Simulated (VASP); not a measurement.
Computed with PBE GGA, VASP's PBE PAW potentials (set 64) (plane waves; VASP 6.6.1).

The input files of a VASP run:

### POSCAR
```
Sr(110) slab
1
    4.2563446135     0.0000000000     0.0000000000
    0.0000000000     6.0193806000     0.0000000000
    0.0000000000     0.0000000000    31.8758250032
Sr
8
Direct
  0.0000000000   0.0000000000   0.2666660910
  0.5000000000   0.5000000000   0.3332428570
  0.0000000000   0.0000000000   0.3987946602
  0.5000000000   0.5000000000   0.4667337216
  0.0000000000   0.0000000000   0.5332662784
  0.5000000000   0.5000000000   0.6012053398
  0.0000000000   0.0000000000   0.6667571430
  0.5000000000   0.5000000000   0.7333339090
```

### INCAR
```
# general
SYSTEM   =  Sr(110) slab
PREC     =  Normal
ENCUT    =  400
LREAL    =  F
LASPH    =  T

# electronic loop
EDIFF    =  1E-6
NELM     =  100
NELMIN   =  4
ALGO     =  Normal
LMAXMIX  =  4

# smearing
ISMEAR   =  1
SIGMA    =  0.1

# functional
GGA      =  PE

# output
LWAVE    =  F
LCHARG   =  F
LORBIT   =  11
LVHAR    =  T

# other
LDIPOL   =  T
IDIPOL   =  3
DIPOL    =  0.5 0.5 0.5
```

File KPOINTS:
```
Automatic mesh
0
Gamma
7 5 1
0 0 0
```

POTCAR, in this order: Sr_sv (PBE.64 set). Program: vasp_std. Read from the step before: WAVECAR.

### Question
What does the run give for the energy per atom (σ→0), band gap (on the k-mesh)?

### Answer

The energy per atom (σ→0) is -1.475 eV/atom and the band gap (on the k-mesh) is none (metal, semimetal or under 0.01 eV).

**OSZICAR**
```
       N       E                     dE             d eps       ncg     rms          rms(c)
DAV:   1    -0.118000016733E+02   -0.11800E+02   -0.41360E-05  1584   0.173E-02    0.388E-02
DAV:   2    -0.118000301572E+02   -0.28484E-04   -0.19000E-04  1328   0.384E-02    0.964E-02
DAV:   3    -0.117999902713E+02    0.39886E-04   -0.74595E-05  1200   0.280E-02    0.120E-02
DAV:   4    -0.117999905389E+02   -0.26754E-06   -0.79869E-06  1080   0.571E-03
   1 F= -.11799991E+02 E0= -.11797372E+02  d E =-.785593E-02
```

The cell is a thin slab with vacuum, built from Sr (fcc): (110) face.
